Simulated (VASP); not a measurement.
Here is the system:

```xyz
2
Lattice="0.0000 2.0086 2.0086 2.0086 0.0000 2.0086 2.0086 2.0086 0.0000" Properties=species:S:1:pos:R:3 pbc="T T T"
Li    -0.0279     0.0147     0.0487
H      2.0365     1.9940     1.9599
```

Computed with PBE GGA, VASP's PBE PAW potentials (set 64) (plane waves; VASP). Numerical set-up: 400 eV cut-off, 7×7×7 Γ-centred mesh, Fermi-Dirac smearing of 0.020 eV, potentials Li_sv H.

At this cut-off the stress carries a Pulay error, which pulls relaxed volumes low.

Problem. Give the stress tensor in GPa (positive for a compressed cell).

Solution. 
```
-3.74   0.02   0.08
 0.02  -3.96  -0.04
 0.08  -0.04  -3.14
```
The pressure is its mean diagonal, -3.61 GPa.

The structure comes from a computed database's LiH entry; how it stands against other phases isn't given here. The cell was not relaxed at this level, atoms are displaced from their ideal sites.
